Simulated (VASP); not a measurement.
OSZICAR of a VASP run on Al$_{3}$GaAs$_{4}$ (ordered alloy cell):

OSZICAR:
```
       N       E                     dE             d eps       ncg     rms          rms(c)
DAV:   1     0.632956926163E+03    0.63296E+03   -0.67941E+00  1512   0.247E+01    0.428E+00
DAV:   2     0.633071722254E+03    0.11480E+00   -0.30980E+00  1168   0.112E+01    0.521E+00
DAV:   3     0.633268878129E+03    0.19716E+00   -0.12173E-01  1344   0.254E+00    0.491E+00
DAV:   4     0.634707212294E+03    0.14383E+01   -0.26733E-01  1268   0.336E+00    0.995E-01
DAV:   5     0.634968856481E+03    0.26164E+00   -0.46340E-01  1172   0.326E+00    0.811E-01
DAV:   6     0.635087644209E+03    0.11879E+00   -0.26553E-02  1288   0.830E-01    0.747E-01
DAV:   7     0.635160485171E+03    0.72841E-01   -0.51043E-03  1264   0.403E-01    0.561E-01
DAV:   8     0.635437000585E+03    0.27652E+00   -0.16108E-02  1200   0.717E-01    0.129E-01
DAV:   9     0.635420086520E+03   -0.16914E-01   -0.88239E-03  1188   0.581E-01    0.106E-01
DAV:  10     0.635447808678E+03    0.27722E-01   -0.50363E-04  1408   0.172E-01    0.538E-02
DAV:  11     0.635440482171E+03   -0.73265E-02   -0.53568E-04  1196   0.139E-01    0.403E-02
DAV:  12     0.635454278082E+03    0.13796E-01   -0.22313E-04  1232   0.795E-02    0.492E-02
DAV:  13     0.635450870381E+03   -0.34077E-02   -0.37293E-05  1264   0.375E-02    0.247E-02
DAV:  14     0.635450840398E+03   -0.29984E-04   -0.94309E-06  1208   0.228E-02    0.201E-02
DAV:  15     0.635446976035E+03   -0.38644E-02   -0.91537E-06  1124   0.202E-02    0.762E-03
DAV:  16     0.635447760122E+03    0.78409E-03   -0.29513E-06  1184   0.114E-02    0.553E-03
DAV:  17     0.635447376638E+03   -0.38348E-03   -0.28541E-07   688   0.338E-03    0.458E-03
DAV:  18     0.635446652451E+03   -0.72419E-03   -0.25595E-07   692   0.320E-03    0.205E-03
DAV:  19     0.635446277042E+03   -0.37541E-03   -0.97156E-08   680   0.209E-03    0.829E-04
DAV:  20     0.635446207622E+03   -0.69420E-04   -0.21513E-08   680   0.107E-03    0.718E-04
DAV:  21     0.635446117147E+03   -0.90475E-04   -0.82112E-09   664   0.679E-04    0.600E-04
DAV:  22     0.635445822827E+03   -0.29432E-03   -0.80624E-09   668   0.665E-04    0.122E-04
DAV:  23     0.635445757617E+03   -0.65210E-04   -0.11811E-08   648   0.748E-04    0.173E-04
DAV:  24     0.635445815518E+03    0.57901E-04   -0.20263E-09   668   0.382E-04    0.790E-05
DAV:  25     0.635445815641E+03    0.12322E-06   -0.44154E-10   656   0.166E-04
   1 F= 0.63544582E+03 E0= 0.63544582E+03  d E =-.180135E-14  mag=     0.0000     0.0000     0.0000
```

Which electronic solver shows in the log?

It is blocked Davidson (ALGO = Normal, or the opening steps of other solvers). The INCAR had ALGO = Normal.

How was spin treated?

With non-collinear spinors: mag has three components.

Can the final energy be trusted as converged?

The calculation finished and met its thresholds. It stopped with EDIFF = 1E-6, NELM = 200 (modified Becke-Johnson potential (mBJ) with spin-orbit coupling, plane waves, VASP's PBE PAW potentials (set 64)). mBJ is a potential without an energy functional, so only the levels count.

The cell's shape comes from a PBE relaxation.
